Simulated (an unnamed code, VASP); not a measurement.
**Zr2CCl2 in VASP and in the unnamed code**

```xyz
5
Lattice="3.3157 0.0000 0.0000 -1.6579 2.8715 0.0000 0.0000 0.0000 34.0000" Properties=species:S:1:pos:R:3 pbc="T T T"
Zr    0.0000    1.9143   18.3370
Zr    1.6579    0.9572   15.6630
C     0.0000    0.0000   17.0000
Cl    1.6579    0.9572   20.1404
Cl    0.0000    1.9143   13.8596
```

The cell was built by a generator and needn't be a form met in nature.

Alike in both runs: task single point; functional PBE; dispersion D3(BJ); k mesh 6 × 6 × 1; occupations gaussian, width 0.1 eV; no spin polarisation.

|  | VASP | unnamed code |
| --- | --- | --- |
| version | VASP 6.6.1 | unnamed code |
| potentials or method | VASP PAW PBE potentials, release 64 (Zr_sv, C, Cl) | scalar-relativistic, plane waves, PAW |
| plane-wave cutoff (eV) | 520 | 420 |
| valence electrons in the cell | 42 | 42 |

VASP gave:

```
gap on the k mesh at the Fermi level (eV) : none
rms of the force components (eV/Å)        : 0.812
```

Problem. Estimate the unnamed code's values.

Solution. gap on the k mesh at the Fermi level (eV): none; rms of the force components (eV/Å): 0.814.

Atom by atom the forces differ by 0.004 eV/Å (rms over components). A gap of «none» marks a metal or a gap that the smearing closes. With one functional, cell and mesh, what is left measures potentials, basis and numerics. The unnamed code warned: «slab_cell_height_set».

Caveats: the k mesh is coarse (spacing up to 0.36 Å⁻¹), so the values aren't converged.

Cost of the runs:

|  | VASP | unnamed code |
| --- | --- | --- |
| wall time | not given | 5.7 s |
| run on | 1 core | 1 thread |
| processor | Intel Xeon 6975P-C (Granite Rapids) | AMD EPYC 7R43 (Zen 3) |
| launch command | `mpirun -np 1 vasp_std > vasp.out` | `dft run input.yaml --threads 1 --pin off --max-ram 3072MiB --backend cpu --events-out ev --progress --plain --runs-dir out` |

Each time is that of a single run on a host shared with other jobs, which can slow it. A time includes anything else that the run computed. The unnamed code was a development build.
